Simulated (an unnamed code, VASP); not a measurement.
Two plane-wave programs on TlCo2Hg2

```
Hg Tl Co
1.0
     0.00000    3.82606    0.00000
     3.82606    0.00000    0.00000
     1.91303    1.91303   -6.62530
Hg Tl Co
2 1 2
Direct
  0.34740 0.34740 0.30520
  0.65260 0.65260 0.69480
  0.00000 0.00000 0.00000
  0.75000 0.25000 0.50000
  0.25000 0.75000 0.50000
```

Alike in both runs: task single point; functional r2SCAN; k mesh 9 × 9 × 9; occupations fermi-dirac, width 0.0163 eV; no spin polarisation.

|  | VASP | unnamed code |
| --- | --- | --- |
| version | VASP 6.6.1 | unnamed code |
| potentials or method | VASP PAW PBE potentials, release 64 (Hg, Tl_d, Co) | PAW plane waves |
| plane-wave cutoff (eV) | 520 | 500 |
| valence electrons in the cell | 55 | 87 |

```csv
,VASP,unnamed code,unnamed code less VASP
pressure (GPa),23.1,21.2,-1.86
largest component of the traceless stress (GPa),0.09,0.26,+0.169
rms of the force components (eV/Å),2.158,2.027,-0.1313
```

Atom by atom the forces differ by 0.131 eV/Å (rms over components). The two sets of potentials don't hold the same shells in valence.

Caveats: so large a pressure means that the cell lies far from this level's equilibrium, or that cutoff or potentials fall short (VASP); the potentials were made for another functional, which shifts forces and pressure (VASP). Spin polarisation is off, so any magnetic state and its effect on volume and gap are missing. The runs have no spin-orbit coupling, so splittings on Hg, Tl are missing.
